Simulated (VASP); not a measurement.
OSZICAR of a VASP run on Li₂S (antifluorite):

### OSZICAR
```
       N       E                     dE             d eps       ncg     rms          rms(c)
DAV:   1     0.415794751457E+02    0.41579E+02   -0.61970E+03   580   0.128E+03
DAV:   2    -0.589304751066E+01   -0.47473E+02   -0.44286E+02   736   0.204E+02
DAV:   3    -0.120227739730E+02   -0.61297E+01   -0.61117E+01  1000   0.587E+01
DAV:   4    -0.122936732185E+02   -0.27090E+00   -0.27067E+00   868   0.142E+01
DAV:   5    -0.123000298022E+02   -0.63566E-02   -0.63542E-02   858   0.192E+00    0.386E+00
DAV:   6    -0.119994635177E+02    0.30057E+00   -0.67622E-01   628   0.373E+00    0.295E+00
DAV:   7    -0.119849964223E+02    0.14467E-01   -0.19743E-01   836   0.222E+00    0.178E+00
DAV:   8    -0.119960773742E+02   -0.11081E-01   -0.33721E-02   754   0.129E+00    0.555E-01
DAV:   9    -0.119953480459E+02    0.72933E-03   -0.24513E-03   762   0.282E-01    0.214E-01
DAV:  10    -0.119959814361E+02   -0.63339E-03   -0.14655E-03   634   0.234E-01    0.117E-01
DAV:  11    -0.119959676891E+02    0.13747E-04   -0.75401E-05   844   0.633E-02    0.338E-02
DAV:  12    -0.119959724790E+02   -0.47899E-05   -0.11609E-05   644   0.230E-02    0.541E-03
DAV:  13    -0.119959722281E+02    0.25091E-06   -0.10160E-06   882   0.745E-03    0.658E-03
DAV:  14    -0.119959721936E+02    0.34487E-07   -0.15585E-07   578   0.338E-03
   1 F= -.76514259E+01 E0= -.76514259E+01  d E =-.765143E+01
       N       E                     dE             d eps       ncg     rms          rms(c)
DAV:   1    -0.133031109202E+02   -0.13071E+01   -0.35460E+01   586   0.523E+01    0.137E+01
DAV:   2    -0.119590324196E+02    0.13441E+01   -0.34522E+00   656   0.176E+01    0.475E+00
DAV:   3    -0.116994589575E+02    0.25957E+00   -0.85653E-01   622   0.549E+00    0.389E+00
DAV:   4    -0.116878226597E+02    0.11636E-01   -0.64347E-02   884   0.186E+00    0.136E+00
DAV:   5    -0.116804176155E+02    0.74050E-02   -0.34589E-02   688   0.115E+00    0.697E-01
DAV:   6    -0.116800263114E+02    0.39130E-03   -0.24053E-03   812   0.402E-01    0.271E-01
DAV:   7    -0.116800276289E+02   -0.13175E-05   -0.85714E-05   776   0.738E-02    0.664E-02
DAV:   8    -0.116800261154E+02    0.15135E-05   -0.49641E-06   710   0.266E-02    0.247E-02
DAV:   9    -0.116800250537E+02    0.10617E-05   -0.11860E-06   776   0.113E-02    0.109E-03
DAV:  10    -0.116800249973E+02    0.56443E-07   -0.10031E-07   444   0.354E-03
   2 F= -.81887141E+01 E0= -.81887141E+01  d E =-.537288E+00
       N       E                     dE             d eps       ncg     rms          rms(c)
DAV:   1    -0.116356490412E+02    0.44376E-01   -0.15638E-01   610   0.328E+00    0.763E-01
DAV:   2    -0.116299792956E+02    0.56697E-02   -0.24081E-02   728   0.119E+00    0.340E-01
DAV:   3    -0.116286529470E+02    0.13263E-02   -0.39697E-03   618   0.412E-01    0.198E-01
DAV:   4    -0.116285831625E+02    0.69785E-04   -0.20055E-04   854   0.107E-01    0.102E-01
DAV:   5    -0.116285643921E+02    0.18770E-04   -0.70085E-05   960   0.643E-02    0.311E-02
DAV:   6    -0.116285616883E+02    0.27038E-05   -0.98723E-06   774   0.320E-02    0.850E-03
DAV:   7    -0.116285617308E+02   -0.42437E-07   -0.65074E-07   696   0.738E-03
   3 F= -.81917193E+01 E0= -.81917193E+01  d E =-.540293E+00
```

Question: Which electronic solver shows in the log?

Answer: It is blocked Davidson (ALGO = Normal, or the opening steps of other solvers). The INCAR had ALGO = Normal.

Question: Can the final energy be trusted as converged?

Answer: The calculation finished and met its thresholds. It stopped with EDIFF = 1E-7, NELM = 100, NSW = 40 and EDIFFG = -0.01 after 3 ionic steps (PBE GGA, plane waves, VASP's PBE PAW potentials (set 64)). Energy and stress use the plane-wave basis of the starting cell.

The compound is Li2S in the antifluorite structure. This run relaxes it under an external pressure of 15 GPa. Symmetry was kept, so distortions that lower it aren't found.
